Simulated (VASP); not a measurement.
A convergence study with VASP on NaF (space group no. 225 when undisturbed): a few settings are varied, all else stays as given below, so the limit is that of these other settings. One atom is moved off its site, so that forces are finite.

```
CELL_PARAMETERS angstrom
      0.00000     2.32194     2.32194
      2.32194     0.00000     2.32194
      2.32194     2.32194     0.00000
ATOMIC_POSITIONS crystal
  Na 0.01077 0.01077 0.98923
  F  0.50000 0.50000 0.50000
```

All values below come from PBE GGA, VASP's PBE PAW potentials (set 64) (plane waves; VASP). The last row used: 400 eV cut-off, 9×9×9 Γ-centred mesh, Fermi-Dirac smearing of 0.010 eV, potentials Na_pv F.

Gaps are read on the run's mesh, which can miss a band edge.

```tsv
setting	E (eV/atom)	pressure (GPa)	gap on the mesh (eV)	irreducible k-points
EDIFF = 1E-01	-4.2924	-2.98	6.247	75
EDIFF = 1E-02	-4.2919	-3.70	6.261	75
EDIFF = 1E-03	-4.2923	-6.91	6.256	75
EDIFF = 1E-04	-4.2923	-5.85	6.281	75
EDIFF = 1E-05	-4.2923	?	6.281	75
EDIFF = 1E-06	-4.2923	-5.50	6.282	75
EDIFF = 1E-07	-4.2923	-5.49	6.283	75
EDIFF = 1E-08	-4.2923	-5.49	6.283	75
EDIFF = 1E-10	-4.2923	-5.49	6.283	75
EDIFF = 1E-12	-4.2923	-5.49	6.283	75
```

What belongs in the gaps?

- EDIFF = 1E-05, pressure (GPa): -5.47

Left out are rungs that failed or repeat a setting and relaxations that didn't move; long series are thinned to 24 rows.

The structure is a typed NaF crystal (space group no. 225). The cell was not relaxed at this level, it is distorted from the ideal structure.
